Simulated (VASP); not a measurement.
Wanted: the native input for a VASP 6.6.1 run.

| Item | Value |
| --- | --- |
| Task | single point |
| Functional | PBE |
| Potentials or basis | VASP PAW PBE potentials, release 64 (Lu, Br) |
| Cutoff | 520 eV |
| k mesh | 4 × 4 × 4 |
| Occupations | gaussian, width 0.1 eV |
| Spin | no spin polarisation |
| Dipole correction | no |
| Further INCAR settings | ALGO = Normal; EDIFF = 1e-07; NBANDS = 31 |

The structure of LuBr3 lies in POSCAR:

```
LuBr3
1.0
    5.0063949800      0.0000000000      0.0000000000
    0.0000000000      5.0063949800      0.0000000000
    0.0000000000      0.0000000000      5.0658868900
Lu Br
1 3
Direct
    0.0000000000      0.0000000000      0.0000000000
    0.5000000000      0.5000000000      0.0000000000
    0.0000000000      0.5000000000      0.5000000000
    0.5000000000      0.0000000000      0.5000000000
```

The cell was built by a generator and needn't be a form met in nature.

The cell isn't the ideal one: species swapped into the SrPb3 type (P4/mmm, No. 123).

These files were run (other wordings do the same):

INCAR

```
SYSTEM = LuBr3
ALGO = Normal ; EDIFF = 1E-7
ENCUT = 520 ; GGA = PE
ISIF = 2 ; ISMEAR = 0
LASPH = .True. ; LCHARG = .False.
LREAL = .False. ; LWAVE = .False.
NBANDS = 31 ; NELM = 100
PREC = Accurate ; SIGMA = 0.1
```

KPOINTS

```
k-points
0
Gamma
  4 4 4
  0 0 0
```

Potentials or basis: VASP PAW PBE potentials, release 64 (Lu, Br).

Run with:

```console
$ cat potpaw_PBE.64/Lu/POTCAR potpaw_PBE.64/Br/POTCAR > POTCAR
$ mpirun -np 1 vasp_std > vasp.out
```

Results of the run:

* Pressure: -6.4 GPa
* Band gap on the k mesh: none (metal or under the smearing width)

It took 91 s on 1 thread of Intel(R) Xeon(R) Platinum 8259CL CPU @ 2.50GHz (Skylake/Cascade Lake) (shared host), peak memory 0.28 GiB.
